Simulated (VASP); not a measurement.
VASP input:

File KPOINTS:
```
Automatic mesh
0
Gamma
5 5 5
0 0 0
```

**POSCAR**
```
TlCl
1
    3.8400000000     0.0000000000     0.0000000000
    0.0000000000     3.8400000000     0.0000000000
    0.0000000000     0.0000000000     3.8400000000
Tl Cl
1 1
Direct
  0.0312500000   0.0130208333   0.0000000000
  0.5000000000   0.5000000000   0.5000000000
```

### INCAR
```
SYSTEM = TlCl
PREC = Accurate
ENCUT = 400
EDIFF = 1E-6
NELM = 100
ALGO = Normal
LREAL = .FALSE.
LASPH = .TRUE.
ISMEAR = 0
SIGMA = 0.05
GGA = PE
LMAXMIX = 4
LWAVE = .FALSE.
LCHARG = .FALSE.
ISIF = 2
IBRION = 2
NSW = 2
EDIFFG = -0.01
```

POTCAR, in this order: Tl_d Cl (PBE.64 set). Program: vasp_std.

The run wrote:

File standard output:
```
 POSCAR found type information on POSCAR TlCl
 POSCAR found :  2 types and       2 ions
 Reading from existing POTCAR
 Reading from existing POTCAR
 LDA part: xc-table for (Slater+PW92), standard interpolation
 POSCAR, INCAR and KPOINTS ok, starting setup
 WAVECAR not read
 entering main loop
       N       E                     dE             d eps       ncg     rms          rms(c)
DAV:   1     0.850137071956E+02    0.85014E+02   -0.89155E+03  1132   0.102E+03
DAV:   2    -0.303849742001E+01   -0.88052E+02   -0.85586E+02  1374   0.228E+02
DAV:   3    -0.638765877031E+01   -0.33492E+01   -0.33424E+01  1182   0.413E+01
DAV:   4    -0.641255678032E+01   -0.24898E-01   -0.24896E-01  1350   0.433E+00
DAV:   5    -0.641288730680E+01   -0.33053E-03   -0.33053E-03  1248   0.473E-01    0.325E+00
DAV:   6    -0.603178748263E+01    0.38110E+00   -0.76847E-01  1242   0.519E+00    0.210E+00
DAV:   7    -0.600571306034E+01    0.26074E-01   -0.16144E-01  1116   0.210E+00    0.127E+00
DAV:   8    -0.600521988787E+01    0.49317E-03   -0.22491E-02  1200   0.116E+00    0.202E-01
DAV:   9    -0.600472654744E+01    0.49334E-03   -0.23411E-03  1290   0.287E-01    0.991E-02
DAV:  10    -0.600492702606E+01   -0.20048E-03   -0.61165E-04  1140   0.141E-01    0.336E-02
DAV:  11    -0.600491866720E+01    0.83589E-05   -0.39766E-05  1386   0.481E-02    0.107E-02
DAV:  12    -0.600491892869E+01   -0.26148E-06   -0.46664E-06  1140   0.171E-02
   1 F= -.60049189E+01 E0= -.60049189E+01  d E =-.600492E+01
 bond charge predicted
       N       E                     dE             d eps       ncg     rms          rms(c)
DAV:   1    -0.600499517097E+01   -0.76504E-04   -0.27000E-02  1092   0.108E+00    0.319E-02
DAV:   2    -0.600503651103E+01   -0.41340E-04   -0.42455E-04  1128   0.195E-01    0.982E-03
DAV:   3    -0.600503602263E+01    0.48841E-06   -0.48038E-06  1344   0.200E-02
   2 F= -.60050360E+01 E0= -.60050360E+01  d E =-.117094E-03
 ZBRENT: can't locate minimum, use default step
 trial-energy change:   -0.000117  1 .order   -0.000116   -0.000119   -0.000114
```

### OUTCAR
```
------------------------ aborting loop because EDIFF is reached ----------------------------------------
  FORCE on cell =-STRESS in cart. coord.  units (eV):
  Direction    XX          YY          ZZ          XY          YZ          ZX
  --------------------------------------------------------------------------------------
  Total        0.4074842      0.4025485      0.4016681      0.0143470      0.0000000      0.0000000
  in kB       11.5299573     11.3902989     11.3653887      0.4059550      0.0000000      0.0000000
  external PRESSURE =      11.4285483 kB  Pullay stress =       0.0000000 kB
  volume of cell :       56.62
      direct lattice vectors                 reciprocal lattice vectors
     3.840000000  0.000000000  0.000000000     0.260416667  0.000000000  0.000000000
     0.000000000  3.840000000  0.000000000     0.000000000  0.260416667  0.000000000
     0.000000000  0.000000000  3.840000000     0.000000000  0.000000000  0.260416667
  FREE ENERGIE OF THE ION-ELECTRON SYSTEM (eV)
  ---------------------------------------------------
  free  energy   TOTEN  =        -6.0050360226 eV

  energy  without entropy=       -6.0050360226  energy(sigma->0) =       -6.00503602
```
(Selected blocks of OUTCAR.)

Problem. From input and log, find the fault in this run and mend it.

Solution. The cause: NSW is too small for the relaxation to finish. The run did not converge; its last values are not results. Against the sound run, the energy per atom (σ→0) rises by 0.001 eV/atom; the pressure increases by 0.10 GPa; the band gap falls by 0.01 eV. To mend it, set NSW = 40.

The mended run (PBE GGA, plane waves, VASP's PBE PAW potentials (set 64)) converges, and its OSZICAR ends with
```
   6 F= -.60069654E+01 E0= -.60069654E+01  d E =-.204647E-02
```

The compound is TlCl in the CsCl type structure. In the starting cell atoms are displaced from their ideal sites.
